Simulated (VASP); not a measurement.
Here is the system:

```yaml
crystal:
  lattice:
    - [9.68344, -2.08425, -0.00050]
    - [9.68344, 2.08425, -0.00050]
    - [9.23502, 0.00000, 3.58157]
  atoms:
    - { symbol: Bi, position: [0.40040, 0.40040, 0.40040] }
    - { symbol: Bi, position: [0.59960, 0.59960, 0.59960] }
    - { symbol: Se, position: [0.00000, 0.00000, 0.00000] }
    - { symbol: Se, position: [0.21143, 0.21143, 0.21143] }
    - { symbol: Se, position: [0.78857, 0.78857, 0.78857] }
```

Computed with rev-vdW-DF2, VASP's PBE PAW potentials (set 64) (plane waves; VASP). Numerical set-up: 520 eV cut-off, 7×7×7 Γ-centred mesh, tetrahedra with Blöchl corrections, potentials Bi_d Se.

The cores are frozen and spin–orbit coupling is left out, which limits the accuracy of field gradients, above all at a nucleus as heavy as Bi.

**Question.** Give the principal components of the electric field gradient (V/Å²) and the asymmetry η at each nucleus.

**Answer.** 
```csv
atom,Vxx,Vyy,Vzz,η
Bi1,-4.6,-4.6,9.1,0.00
Bi2,-4.6,-4.6,9.1,0.00
Se3,-33.7,-33.7,67.3,0.00
Se4,4.7,4.7,-9.5,0.00
Se5,4.7,4.7,-9.5,0.00
```

The compound is Bi2Se3 in the tetradymite structure. It was relaxed first.
